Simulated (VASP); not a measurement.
OSZICAR of a VASP run on Pt (fcc):

### OSZICAR
```
       N       E                     dE             d eps       ncg     rms          rms(c)
DAV:   1     0.350299975110E+02    0.35030E+02   -0.54939E+03  2754   0.999E+02
DAV:   2    -0.605006650985E+01   -0.41080E+02   -0.39820E+02  2773   0.186E+02
DAV:   3    -0.640966809033E+01   -0.35960E+00   -0.34552E+00  3182   0.175E+01
DAV:   4    -0.641073977020E+01   -0.10717E-02   -0.10717E-02  2889   0.972E-01
DAV:   5    -0.641074723413E+01   -0.74639E-05   -0.74633E-05  3087   0.730E-02    0.142E+01
DAV:   6    -0.608542040802E+01    0.32533E+00   -0.78492E-01  2665   0.822E+00    0.756E+00
DAV:   7    -0.604061362501E+01    0.44807E-01   -0.17457E-01  2775   0.377E+00    0.254E+00
DAV:   8    -0.603681080256E+01    0.38028E-02   -0.70498E-03  2807   0.842E-01    0.500E-01
DAV:   9    -0.603666633626E+01    0.14447E-03   -0.96653E-05  2749   0.105E-01    0.140E-02
DAV:  10    -0.603667193537E+01   -0.55991E-05   -0.26501E-06  3113   0.139E-02    0.176E-03
DAV:  11    -0.603667204099E+01   -0.10562E-06   -0.44553E-08  1425   0.221E-03
   1 F= -.42141498E+01 E0= -.42139158E+01  d E =-.421415E+01
```

Question: Which electronic solver shows in the log?

Answer: It is blocked Davidson (ALGO = Normal, or the opening steps of other solvers). The INCAR had ALGO = Normal.

Question: Can the final energy be trusted as converged?

Answer: The run converged. It stopped with EDIFF = 1E-6, NELM = 100, NSW = 40 and EDIFFG = -0.02 after 1 ionic step (PBE GGA, plane waves, VASP's PBE PAW potentials (set 64)).

The crystal is Pt in the fcc structure. This run relaxes it under an external pressure of 20 GPa, so F in the last line is the enthalpy, with the pV term added. The energy itself is that of the last DAV line, -6.0367 eV.
